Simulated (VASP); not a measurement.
Computed with PBE GGA, VASP's PBE PAW potentials (set 64) (plane waves; VASP 6.6.1).

VASP input:

### KPOINTS
```
kpoints
0
G
  12 12 18
```

### INCAR
```
ALGO = Normal
EDIFF = 1E-6
ENCUT = 400
GGA = PE
ISIF = 2
ISMEAR = -1
LASPH = .TRUE.
LCHARG = .FALSE.
LMAXMIX = 4
LREAL = .FALSE.
LWAVE = .FALSE.
NELM = 100
PREC = Accurate
SIGMA = 0.02
SYSTEM = TiO2
```

**POSCAR**
```
TiO2
1
    4.5179630000     0.0000000000     0.0000000000
    0.0000000000     4.5179630000     0.0000000000
    0.0000000000     0.0000000000     2.9065360000
Ti O
2 4
Direct
  0.5000000000   0.5000000000   0.0000000000
  0.0000000000   0.0000000000   0.5000000000
  0.6956800000   0.6956800000   0.5000000000
  0.3043200000   0.3043200000   0.5000000000
  0.8043200000   0.1956800000   0.0000000000
  0.1956800000   0.8043200000   0.0000000000
```

POTCAR, in this order: Ti_sv O (PBE.64 set). Program: vasp_std.

Output of the run:

**OSZICAR**
```
       N       E                     dE             d eps       ncg     rms          rms(c)
DAV:   1     0.621437391700E+03    0.62144E+03   -0.22000E+04 15712   0.175E+03
DAV:   2     0.261571790787E+02   -0.59528E+03   -0.57519E+03 18228   0.544E+02
DAV:   3    -0.649346829675E+02   -0.91092E+02   -0.89380E+02 23780   0.199E+02
DAV:   4    -0.700964072461E+02   -0.51617E+01   -0.51575E+01 21168   0.464E+01
DAV:   5    -0.703151085208E+02   -0.21870E+00   -0.21867E+00 21212   0.794E+00    0.345E+01
DAV:   6    -0.536429049783E+02    0.16672E+02   -0.10964E+02 19024   0.105E+02    0.118E+01
DAV:   7    -0.535185264853E+02    0.12438E+00   -0.13610E+01 20224   0.299E+01    0.847E+00
DAV:   8    -0.536261293151E+02   -0.10760E+00   -0.34440E+00 19392   0.177E+01    0.396E+00
DAV:   9    -0.534619059418E+02    0.16422E+00   -0.16932E+00 19744   0.120E+01    0.122E+00
DAV:  10    -0.534636817121E+02   -0.17758E-02   -0.11949E-01 19612   0.274E+00    0.265E-01
DAV:  11    -0.534633293469E+02    0.35237E-03   -0.95341E-03 20452   0.791E-01    0.646E-02
DAV:  12    -0.534633374705E+02   -0.81236E-05   -0.53197E-04 19596   0.182E-01    0.525E-02
DAV:  13    -0.534633238295E+02    0.13641E-04   -0.42172E-05 19364   0.464E-02    0.120E-02
DAV:  14    -0.534633238732E+02   -0.43762E-07   -0.71144E-06 18148   0.249E-02
   1 F= -.53463324E+02 E0= -.53463324E+02  d E =-.227987E-11
```

OUTCAR:
```
------------------------ aborting loop because EDIFF is reached ----------------------------------------
  FORCE on cell =-STRESS in cart. coord.  units (eV):
  Direction    XX          YY          ZZ          XY          YZ          ZX
  --------------------------------------------------------------------------------------
  Total        4.4016621      4.4016621      5.6031865      0.0000000      0.0000000      0.0000000
  in kB      118.8683507    118.8683507    151.3159158      0.0000000      0.0000000      0.0000000
  external PRESSURE =     129.6842057 kB  Pullay stress =       0.0000000 kB
  volume of cell :       59.33
      direct lattice vectors                 reciprocal lattice vectors
     4.517963000  0.000000000  0.000000000     0.221338687  0.000000000  0.000000000
     0.000000000  4.517963000  0.000000000     0.000000000  0.221338687  0.000000000
     0.000000000  0.000000000  2.906536000     0.000000000  0.000000000  0.344052164
 POSITION                                       TOTAL-FORCE (eV/Angst)
 -----------------------------------------------------------------------------------
      2.25898      2.25898      0.00000         0.000000      0.000000      0.000000
      0.00000      0.00000      1.45327         0.000000      0.000000      0.000000
      3.14306      3.14306      1.45327         0.205426      0.205426     -0.000000
      1.37491      1.37491      1.45327        -0.205426     -0.205426      0.000000
      3.63389      0.88407      0.00000        -0.205426      0.205426     -0.000000
      0.88407      3.63389      0.00000         0.205426     -0.205426      0.000000
 -----------------------------------------------------------------------------------
    total drift:                               -0.000000      0.000000      0.000000
  FREE ENERGIE OF THE ION-ELECTRON SYSTEM (eV)
  ---------------------------------------------------
  free  energy   TOTEN  =       -53.4633238732 eV

  energy  without entropy=      -53.4633238732  energy(sigma->0) =      -53.46332387
```
(Selected blocks of OUTCAR.)

**OUTCAR**
```
 val. band max:        5.3862128712   @ k =   0.0000   0.0000   0.0000

 cond. band min:       7.3626083443   @ k =   0.0000   0.0000   0.0000


 Fermi energy:         5.7934522087

 k-point     1 :       0.0000    0.0000    0.0000
  band No.  band energies     occupation
      1     -51.3514      2.00000
      2     -51.3283      2.00000
      3     -27.7253      2.00000
      4     -27.7253      2.00000
      5     -27.5202      2.00000
      6     -27.5202      2.00000
      7     -27.4658      2.00000
      8     -27.4235      2.00000
      9     -13.0540      2.00000
     10     -11.8220      2.00000
     11     -10.9523      2.00000
     12     -10.9523      2.00000
     13      -0.6023      2.00000
     14      -0.2424      2.00000
     15       0.1216      2.00000
     16       1.3756      2.00000
     17       1.3756      2.00000
     18       2.7411      2.00000
     19       2.7411      2.00000
     20       3.3617      2.00000
     21       4.6929      2.00000
     22       4.9322      2.00000
     23       4.9322      2.00000
     24       5.3862      2.00000
     25       7.3626      0.00000
     26       7.6933      0.00000
     27       7.9406      0.00000
     28       8.0517      0.00000

 k-point     2 :       0.0833    0.0000    0.0000
  band No.  band energies     occupation
      1     -51.3512      2.00000
      2     -51.3291      2.00000
      3     -27.7225      2.00000
      4     -27.7222      2.00000
      5     -27.5238      2.00000
      6     -27.5234      2.00000
      7     -27.4651      2.00000
      8     -27.4243      2.00000
      9     -13.0277      2.00000
     10     -11.8204      2.00000
     11     -10.9836      2.00000
     12     -10.9658      2.00000
     13      -0.5519      2.00000
     14      -0.2106      2.00000
     15       0.1682      2.00000
     16       1.3778      2.00000
     17       1.3812      2.00000
     18       2.6901      2.00000
     19       2.7310      2.00000
     20       3.3628      2.00000
...
```

At this cut-off the stress carries a Pulay error, which pulls relaxed volumes low.

The structure comes from a computed database's TiO2 entry; how it stands against other phases isn't given here. It is rutile, and its cell was scaled to a compressed volume, hence the large positive pressure. Neither the cell nor the atoms were relaxed at this level. The run is one of a series of settings (KPOINTS 12×12×18 Γ-centred mesh against the base run), some of them coarse on purpose.
